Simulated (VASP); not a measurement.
Method: LDA (Ceperley-Alder, Perdew-Zunger), VASP's LDA PAW potentials (set 64) (plane waves; VASP).

The input files of a VASP run:

**KPOINTS**
```
Automatic mesh
0
Gamma
  6 8 8
0 0 0
```

### POSCAR
```
Ge
1
    5.6684762046     0.0000000000     0.0000000000
    0.0000000000     3.9767877979     0.0000000000
    0.0000000000     0.0000000000     3.9663096743
Ge
4
Direct
  0.9998560707   0.0000000000   0.0000000000
  0.2501439293   0.0000000000   0.5000000000
  0.4998560707   0.5000000000   0.5000000000
  0.7501439293   0.5000000000   0.0000000000
```

INCAR:
```
! general
SYSTEM             =Ge
PREC               =Accurate
ENCUT              =500   ! plane-wave cut-off (eV)
LREAL              =.FALSE.   ! projection in real space or not
LASPH              =.TRUE.   ! aspherical one-centre terms

! electronic loop
EDIFF              =1E-6   ! SCF stop (eV)
NELM               =100   ! most electronic steps
ALGO               =Normal
LMAXMIX            =4

! smearing
ISMEAR             =1   ! Methfessel-Paxton
SIGMA              =0.1

! ions
IBRION             =2
NSW                =30   ! most ionic steps
ISIF               =3   ! ions, shape and volume
EDIFFG             =-0.01   ! ionic stop

! output
LWAVE              =.FALSE.
LCHARG             =.FALSE.

! other
LATTICE_CONSTRAINTS=.FALSE. .FALSE. .TRUE.
```

POTCAR, in this order: Ge_d (LDA.64 set). Program: vasp_std.

Output

**OSZICAR**
```
       N       E                     dE             d eps       ncg     rms          rms(c)
DAV:   1     0.485632094109E+03    0.48563E+03   -0.28569E+04  7282   0.453E+03
DAV:   2     0.604444543299E+02   -0.42519E+03   -0.41901E+03  6616   0.821E+02
DAV:   3    -0.171836225648E+02   -0.77628E+02   -0.76719E+02  7487   0.213E+02
DAV:   4    -0.210520097451E+02   -0.38684E+01   -0.38620E+01  7437   0.568E+01
DAV:   5    -0.211318342599E+02   -0.79825E-01   -0.79746E-01  7750   0.894E+00    0.476E+00
DAV:   6    -0.208939305405E+02    0.23790E+00   -0.11618E-01  7557   0.238E+00    0.273E+00
DAV:   7    -0.207717156492E+02    0.12221E+00   -0.20024E-01  7076   0.250E+00    0.189E-01
DAV:   8    -0.207733042101E+02   -0.15886E-02   -0.13164E-02  7825   0.104E+00    0.871E-02
DAV:   9    -0.207734365058E+02   -0.13230E-03   -0.23914E-04  8044   0.103E-01    0.216E-02
DAV:  10    -0.207734289969E+02    0.75088E-05   -0.19232E-05  8331   0.611E-02    0.124E-02
DAV:  11    -0.207734288385E+02    0.15846E-06   -0.25507E-06  5618   0.185E-02
   1 F= -.20773429E+02 E0= -.20773409E+02  d E =-.207734E+02
       N       E                     dE             d eps       ncg     rms          rms(c)
DAV:   1    -0.207742644414E+02   -0.83544E-03   -0.16022E-02  8210   0.159E+00    0.178E-01
DAV:   2    -0.207736930968E+02    0.57134E-03   -0.18574E-03  7880   0.716E-01    0.994E-02
DAV:   3    -0.207734138301E+02    0.27927E-03   -0.61195E-04  8784   0.354E-01    0.181E-02
DAV:   4    -0.207734166654E+02   -0.28353E-05   -0.16523E-04  7277   0.164E-01    0.106E-02
DAV:   5    -0.207734149475E+02    0.17179E-05   -0.70834E-06  7601   0.342E-02    0.372E-03
DAV:   6    -0.207734149791E+02   -0.31585E-07   -0.10507E-06  3946   0.117E-02
   2 F= -.20773415E+02 E0= -.20773395E+02  d E =0.138594E-04
       N       E                     dE             d eps       ncg     rms          rms(c)
DAV:   1    -0.207738014852E+02   -0.38654E-03   -0.69137E-03  8185   0.104E+00    0.117E-01
DAV:   2    -0.207735562920E+02    0.24519E-03   -0.79459E-04  7878   0.470E-01    0.651E-02
DAV:   3    -0.207734370887E+02    0.11920E-03   -0.26344E-04  8749   0.233E-01    0.119E-02
DAV:   4    -0.207734382337E+02   -0.11450E-05   -0.71053E-05  7230   0.108E-01    0.691E-03
DAV:   5    -0.207734374804E+02    0.75338E-06   -0.27401E-06  5260   0.223E-02
   3 F= -.20773437E+02 E0= -.20773418E+02  d E =-.864190E-05
```

File OUTCAR:
```
------------------------ aborting loop because EDIFF is reached ----------------------------------------
  FORCE on cell =-STRESS in cart. coord.  units (eV):
  Direction    XX          YY          ZZ          XY          YZ          ZX
  --------------------------------------------------------------------------------------
  Total       -0.4952963     -0.1263168      0.0287490      0.0000000      0.0000000      0.0000000
  in kB       -8.8724697     -2.2627708      0.5149934      0.0000000      0.0000000      0.0000000
  external PRESSURE =      -3.5400824 kB  Pullay stress =       0.0000000 kB
  volume of cell :       89.44
      direct lattice vectors                 reciprocal lattice vectors
     5.668476205  0.000000000  0.000000000     0.176414254  0.000000000  0.000000000
     0.000000000  3.976787798  0.000000000     0.000000000  0.251459231  0.000000000
     0.000000000  0.000000000  3.967641146     0.000000000  0.000000000  0.252038923
 POSITION                                       TOTAL-FORCE (eV/Angst)
 -----------------------------------------------------------------------------------
      5.66755      0.00000      0.00000        -0.003394     -0.000000      0.000000
      1.41805      0.00000      1.98382         0.003394     -0.000000      0.000000
      2.83331      1.98839      1.98382        -0.003394      0.000000      0.000000
      4.25229      1.98839      0.00000         0.003394      0.000000      0.000000
 -----------------------------------------------------------------------------------
    total drift:                                0.000000     -0.000000      0.000000
  FREE ENERGIE OF THE ION-ELECTRON SYSTEM (eV)
  ---------------------------------------------------
  free  energy   TOTEN  =       -20.7734374804 eV

  energy  without entropy=      -20.7733782378  energy(sigma->0) =      -20.77341773

 reached required accuracy - stopping structural energy minimisation
```
(Selected blocks of OUTCAR.)

CONTCAR:
```
Ge
   1.00000000000000
     5.6684762046000001    0.0000000000000000    0.0000000000000000
     0.0000000000000000    3.9767877979000001    0.0000000000000000
     0.0000000000000000    0.0000000000000000    3.9676411464995640
  Ge
     4
Direct
     0.9998361145053314    0.0000000000000000    0.0000000000000000
     0.2501638854946685    0.0000000000000000    0.5000000000000000
     0.4998361145053315    0.5000000000000000    0.5000000000000000
     0.7501638854946686    0.5000000000000000    0.0000000000000000
```

OUTCAR:
```
 val. band max:        4.8585955163   @ k =   0.0000   0.0000   0.0000

 cond. band min:       4.8801699625   @ k =   0.0000   0.0000   0.0000


 Fermi energy:         4.8703109140

 k-point     1 :       0.0000    0.0000    0.0000
  band No.  band energies     occupation
      1     -20.1490      2.00000
      2     -20.1479      2.00000
      3     -20.1134      2.00000
      4     -20.1116      2.00000
      5     -20.1094      2.00000
      6     -20.0748      2.00000
      7     -20.0727      2.00000
      8     -20.0602      2.00000
      9     -20.0598      2.00000
     10     -19.9551      2.00000
     11     -19.9550      2.00000
     12     -19.8945      2.00000
     13     -19.8934      2.00000
     14     -19.8585      2.00000
     15     -19.8564      2.00000
     16     -19.8544      2.00000
     17     -19.8429      2.00000
     18     -19.8415      2.00000
     19     -19.7990      2.00000
     20     -19.7978      2.00000
     21      -8.0526      2.00000
     22      -4.1602      2.00000
     23      -4.1500      2.00000
     24       1.7558      2.00000
     25       1.7844      2.00000
     26       4.7979      1.93587
     27       4.8143      1.80254
     28       4.8586      1.19679
     29       4.8802      0.83403
     30       5.5253     -0.00000
     31       5.5632     -0.00000
     32       7.3530      0.00000
     33       7.3898      0.00000

 k-point     2 :       0.1667    0.0000    0.0000
  band No.  band energies     occupation
      1     -20.1469      2.00000
      2     -20.1458      2.00000
      3     -20.1162      2.00000
      4     -20.1152      2.00000
      5     -20.1145      2.00000
      6     -20.0878      2.00000
      7     -20.0686      2.00000
      8     -20.0617      2.00000
      9     -20.0259      2.00000
     10     -19.9850      2.00000
     11     -19.9283      2.00000
     12     -19.9256      2.00000
     13     -19.8780      2.00000
     14     -19.8644      2.00000
     15     -19.8522      2.00000
...
```

The compound is Ge in the diamond structure. This bulk cell, without vacuum, stands for a (110) film held at an in-plane strain of +1 % along x and +0 % along y. The unstrained lengths behind these strains are slightly off the cubic ratio of √2, a numerical artefact, so the stresses are rough. The 0.02 eV between the printed band edges is no real gap: it is smaller than the smearing, and the levels around it are partly filled. LDA closes or nearly closes the gap of Ge, which is a semiconductor. Symmetry was kept, so distortions that lower it aren't found.
